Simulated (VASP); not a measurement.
Computed with LDA (Ceperley-Alder, Perdew-Zunger), VASP's LDA PAW potentials (set 64) (plane waves; VASP 6.6.1).

Input for VASP

KPOINTS:
```
Automatic mesh
0
Gamma
7 7 7
0 0 0
```

### INCAR
```
ALGO = Normal
EDIFF = 1E-6
EDIFFG = -0.01
ENCUT = 400
IBRION = 2
ISIF = 3
ISMEAR = 0
LASPH = T
LCHARG = F
LMAXMIX = 4
LREAL = F
LWAVE = F
NELM = 100
NSW = 60
PREC = Accurate
SIGMA = 0.05
SYSTEM = ZnSe
```

POSCAR:
```
ZnSe
1
    0.0000000000     2.7862321156     2.7862321156
    2.7862321156     0.0000000000     2.7862321156
    2.7862321156     2.7862321156     0.0000000000
Zn Se
1 1
Direct
  1.0000000000   1.0000000000   1.0000000000
  0.2500000000   0.2500000000   0.2500000000
```

POTCAR, in this order: Zn Se (LDA.64 set). Program: vasp_std.

The run wrote:

### OSZICAR
```
       N       E                     dE             d eps       ncg     rms          rms(c)
DAV:   1     0.757441492924E+02    0.75744E+02   -0.78137E+03   528   0.134E+03
DAV:   2    -0.302024281519E+01   -0.78764E+02   -0.75898E+02   565   0.250E+02
DAV:   3    -0.764154638543E+01   -0.46213E+01   -0.46045E+01   625   0.638E+01
DAV:   4    -0.768143078154E+01   -0.39884E-01   -0.39879E-01   580   0.638E+00
DAV:   5    -0.768165387847E+01   -0.22310E-03   -0.22309E-03   635   0.447E-01    0.551E+00
DAV:   6    -0.739962781369E+01    0.28203E+00   -0.72557E-01   717   0.313E+01    0.411E+00
DAV:   7    -0.737419263833E+01    0.25435E-01   -0.20587E-01   550   0.485E+00    0.167E+00
DAV:   8    -0.737003937744E+01    0.41533E-02   -0.33722E-03   763   0.770E-01    0.454E-01
DAV:   9    -0.736943773925E+01    0.60164E-03   -0.95820E-04   595   0.322E-01    0.618E-02
DAV:  10    -0.736945182430E+01   -0.14085E-04   -0.97614E-05   593   0.113E-01    0.190E-02
DAV:  11    -0.736944923406E+01    0.25902E-05   -0.88896E-06   762   0.567E-02    0.437E-03
DAV:  12    -0.736944922010E+01    0.13960E-07   -0.22006E-06   465   0.116E-02
   1 F= -.73694492E+01 E0= -.73694492E+01  d E =-.736945E+01
```

### OUTCAR
```
------------------------ aborting loop because EDIFF is reached ----------------------------------------
  FORCE on cell =-STRESS in cart. coord.  units (eV):
  Direction    XX          YY          ZZ          XY          YZ          ZX
  --------------------------------------------------------------------------------------
  Total       -0.0198386     -0.0198386     -0.0198386      0.0000000      0.0000000     -0.0000000
  in kB       -0.7347497     -0.7347497     -0.7347497      0.0000000      0.0000000     -0.0000000
  external PRESSURE =      -0.7347497 kB  Pullay stress =       0.0000000 kB
  volume of cell :       43.26
      direct lattice vectors                 reciprocal lattice vectors
     0.000000000  2.786232116  2.786232116    -0.179453821  0.179453821  0.179453821
     2.786232116  0.000000000  2.786232116     0.179453821 -0.179453821  0.179453821
     2.786232116  2.786232116  0.000000000     0.179453821  0.179453821 -0.179453821
  FREE ENERGIE OF THE ION-ELECTRON SYSTEM (eV)
  ---------------------------------------------------
  free  energy   TOTEN  =        -7.3694492201 eV

  energy  without entropy=       -7.3694492201  energy(sigma->0) =       -7.36944922

 reached required accuracy - stopping structural energy minimisation
```
(Selected blocks of OUTCAR.)

The compound is ZnSe in the zinc blende structure. It was relaxed first, which changed the volume by -5 %. The start is the result of an earlier pass.
